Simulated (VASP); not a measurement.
The input files of a VASP run:

POSCAR:
```
Ni3Al
1
    3.5700000000     0.0000000000     0.0000000000
    0.0000000000     3.5700000000     0.0000000000
    0.0000000000     0.0000000000     3.5700000000
Al Ni
1 3
Cartesian
  0.0000000000   0.0000000000   0.0000000000
  0.0000000000   0.5000000000   0.5000000000
  0.5000000000   0.0000000000   0.5000000000
  0.5000000000   0.5000000000   0.0000000000
```

**INCAR**
```
SYSTEM = Ni3Al
PREC = Accurate
ENCUT = 400
EDIFF = 1E-6
NELM = 100
ALGO = Normal
LREAL = .FALSE.
LASPH = .TRUE.
ISMEAR = 1
SIGMA = 0.1
GGA = PE
LMAXMIX = 4
ISPIN = 2
MAGMOM = 0.0 0.5 0.5 0.5
LORBIT = 10
LWAVE = .FALSE.
LCHARG = .FALSE.
ISIF = 2
```

KPOINTS:
```
Automatic mesh
0
Gamma
7 7 7
0 0 0
```

POTCAR, in this order: Al Ni (PBE.64 set). Program: vasp_std.

What VASP printed:

**standard output**
```
 POSCAR found type information on POSCAR AlNi
 POSCAR found :  2 types and       4 ions
 Reading from existing POTCAR
 Reading from existing POTCAR
 LDA part: xc-table for (Slater+PW92), standard interpolation

 -----------------------------------------------------------------------------
|                                                                             |
|           W    W    AA    RRRRR   N    N  II  N    N   GGGG   !!!           |
|           W    W   A  A   R    R  NN   N  II  NN   N  G    G  !!!           |
|           W    W  A    A  R    R  N N  N  II  N N  N  G       !!!           |
|           W WW W  AAAAAA  RRRRR   N  N N  II  N  N N  G  GGG   !            |
|           WW  WW  A    A  R   R   N   NN  II  N   NN  G    G                |
|           W    W  A    A  R    R  N    N  II  N    N   GGGG   !!!           |
|                                                                             |
|     The distance between some ions is very small. Please check the          |
|     nearest-neighbor list in the OUTCAR file.                               |
|     I HOPE YOU KNOW WHAT YOU ARE DOING!                                     |
|                                                                             |
 -----------------------------------------------------------------------------

 POSCAR, INCAR and KPOINTS ok, starting setup
 WAVECAR not read
 entering main loop
       N       E                     dE             d eps       ncg     rms          rms(c)

 -----------------------------------------------------------------------------
|                                                                             |
|     EEEEEEE  RRRRRR   RRRRRR   OOOOOOO  RRRRRR      ###     ###     ###     |
|     E        R     R  R     R  O     O  R     R     ###     ###     ###     |
|     E        R     R  R     R  O     O  R     R     ###     ###     ###     |
|     EEEEE    RRRRRR   RRRRRR   O     O  RRRRRR       #       #       #      |
|     E        R   R    R   R    O     O  R   R                               |
|     E        R    R   R    R   O     O  R    R      ###     ###     ###     |
|     EEEEEEE  R     R  R     R  OOOOOOO  R     R     ###     ###     ###     |
|                                                                             |
|     EDDAV: Call to ZHEGV failed. Returncode = 9 2 16                        |
|                                                                             |
|       ---->  I REFUSE TO CONTINUE WITH THIS SICK JOB ... BYE!!! <----       |
|                                                                             |
 -----------------------------------------------------------------------------
```

### Question
From input and log, find the fault in this run and mend it.

### Answer
The cause: fractional coordinates stand under the word Cartesian. VASP stops with an error: EDDAV: Call to ZHEGV failed. Returncode = 9 2 16 ----> I REFUSE TO CONTINUE WITH THIS SICK JOB ... BYE!!! <---- To mend it, correct POSCAR.
**POSCAR**
```
Ni3Al
1
    3.5700000000     0.0000000000     0.0000000000
    0.0000000000     3.5700000000     0.0000000000
    0.0000000000     0.0000000000     3.5700000000
Al Ni
1 3
Direct
  0.0000000000   0.0000000000   0.0000000000
  0.0000000000   0.5000000000   0.5000000000
  0.5000000000   0.0000000000   0.5000000000
  0.5000000000   0.5000000000   0.0000000000
```
The mended run (PBE GGA, plane waves, VASP's PBE PAW potentials (set 64)) converges, and its OSZICAR ends with
```
   1 F= -.21900457E+02 E0= -.21900469E+02  d E =0.364231E-04  mag=     0.7876
```

The compound is Ni3Al in the L1_2 structure. The cell was not relaxed at this level, atoms are displaced from their ideal sites.
